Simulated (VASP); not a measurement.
TiO2 (rutile): the LDA gap over mesh and path against the volume, with shape and ions relaxed at each volume; LDA's own equilibrium is at 10.104 Å³/atom. VASP (PAW), 520 eV cut-off, 6×6×8 Γ-centred mesh, Gaussian smearing of 0.050 eV, potentials Ti_sv O.  Fit the value as a straight line in ln V.

```
V (Å³/atom)  LDA gap over mesh and path (eV)
-----------  -------------------------------
9.194                                  1.930
9.497                                  1.878
9.801                                  1.841
10.104                                 1.814
10.407                                 1.803
10.71                                  1.812
```

Task: Fit the rows as the text says and predict the value at 8.891.

Result: The slope against ln V is -0.80 eV. This is only an average over the rows, not the deformation potential at equilibrium: the gap falls ever more slowly as the volume grows and rises again at the largest one. The line misses the rows by up to 0.025 and gives 1.935 at 8.891. The run gave 1.988, +0.053 from the line, since the gap's curve against ln V, already plain in the rows, is missing from a straight line.

Left out are failed runs and those whose mesh is unfit for this quantity.

The compound is TiO2 in the rutile structure.
